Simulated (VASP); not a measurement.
Method: PBEsol GGA, VASP's PBE PAW potentials (set 64) (plane waves; VASP). For the alloy's cell: Run with 400 eV cut-off, 7×7×2 Γ-centred mesh, tetrahedra with Blöchl corrections, potentials In_d Sb Al.

```json
[
 {"end member": "AlSb (zinc blende)", "E (eV/atom)": "-4.4335", "V (Å³/atom)": "29.34", "gap (eV)": "1.13"},
 {"end member": "InSb (zinc blende)", "E (eV/atom)": "-3.8500", "V (Å³/atom)": "34.62", "gap (eV)": "0.00"}
]
```

An ordered cell with a fraction 0.50 of the second end member relaxes to

Space group R3m, hexagonal axes (No. 160); a = 4.4829 Å, b = 4.4829 Å, c = 43.9058 Å, α = 90.00°, β = 90.00°, γ = 120.00°

```json
[
 {"atom": "In", "site": "3a", "symmetry": "3m", "x": "0.0000", "y": "0.0000", "z": "0.0021"},
 {"atom": "In", "site": "3a", "symmetry": "3m", "x": "0.0000", "y": "0.0000", "z": "0.2484"},
 {"atom": "Sb", "site": "3a", "symmetry": "3m", "x": "0.0000", "y": "0.0000", "z": "0.3123"},
 {"atom": "Sb", "site": "3a", "symmetry": "3m", "x": "0.0000", "y": "0.0000", "z": "0.5586"},
 {"atom": "Sb", "site": "3a", "symmetry": "3m", "x": "0.0000", "y": "0.0000", "z": "0.8126"},
 {"atom": "Sb", "site": "3a", "symmetry": "3m", "x": "0.0000", "y": "0.0000", "z": "0.0664"},
 {"atom": "Al", "site": "3a", "symmetry": "3m", "x": "0.0000", "y": "0.0000", "z": "0.4980"},
 {"atom": "Al", "site": "3a", "symmetry": "3m", "x": "0.0000", "y": "0.0000", "z": "0.7517"}
]
```
(The calculation used a cell of 8 atoms; values per cell refer to that cell.)

Unless said otherwise, spin-orbit coupling is left out, though it shifts the bands of the heavy elements here.

### Question
Estimate the mixing energy, the deviation from a linear volume and the gap.

### Answer
Its energy is -4.1247 eV/atom, so the mixing energy is 17 meV/atom. The volume of 31.84 Å³/atom lies -0.4 % from the linear mean. The cell is gapped, 0.35 eV.
